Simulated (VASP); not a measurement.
VASP runs on V (bcc) share one base input (PBE GGA, plane waves, VASP's PBE PAW potentials (set 64)) and change the settings named in each case.

**INCAR**
```
LWAVE=F
LASPH=T
GGA=PE
EDIFF=1E-6   ! SCF stop (eV)
ALGO=Normal   ! blocked Davidson
LMAXMIX=4   ! l cut-off of mixed one-centre charges
NELM=100   ! most electronic steps
SYSTEM=V
SIGMA=0.1   ! width (eV)
LREAL=F   ! projection in real space or not
ENCUT=400   ! plane-wave cut-off (eV)
ISIF=2   ! forces and stress, cell fixed
PREC=Accurate
ISMEAR=1   ! Methfessel-Paxton
LCHARG=F
```

**KPOINTS**
```
Automatic mesh
0
Gamma
15 15 15
0 0 0
```

File POSCAR:
```
V
1
   -1.5453000000     1.5453000000     1.5453000000
    1.5453000000    -1.5453000000     1.5453000000
    1.5453000000     1.5453000000    -1.5453000000
V
1
Direct
  0.0000000000   0.0000000000   0.0000000000
```

POTCAR, in this order: V_sv (PBE.64 set). Program: vasp_std.

```
change                           E(σ→0) (eV/atom)  pressure (GPa)  −TS (eV)  irreducible k-points
-------------------------------  ----------------  --------------  --------  --------------------
base run                                  -8.9315          -15.49   -0.0001                   120
KPOINTS 3×3×3 Γ-centred mesh              -9.0198          -15.95   -0.0124                     4
KPOINTS 5×5×5 Γ-centred mesh              -8.8981          -14.08   -0.0026                    10
KPOINTS 12×12×12 Γ-centred mesh               [?]             [?]       [?]                    72
KPOINTS 13×13×13 Γ-centred mesh           -8.9304          -15.25    0.0005                    84
KPOINTS 14×14×14 Γ-centred mesh           -8.9352          -15.73    0.0013                   104
KPOINTS 19×19×19 Γ-centred mesh           -8.9304          -15.38   -0.0001                   220
KPOINTS 20×20×20 Γ-centred mesh           -8.9313          -15.34    0.0000                   256
```

Question: Complete the blanks.

Answer: 
- KPOINTS 12×12×12 Γ-centred mesh, E(σ→0) (eV/atom): -8.9247
- KPOINTS 12×12×12 Γ-centred mesh, pressure (GPa): -15.32
- KPOINTS 12×12×12 Γ-centred mesh, −TS (eV): 0.0003

Left out are runs that ran out of time, are held back, or changed the cell or the kind of run, fixed moments of cells without a moment, rows past the twelfth, gaps on odd meshes, pressures of charged cells and columns that move by less than the noise.

The compound is V in the bcc structure. The cell was not relaxed at this level. The run is not spin-polarised, so no magnetic state was tried.
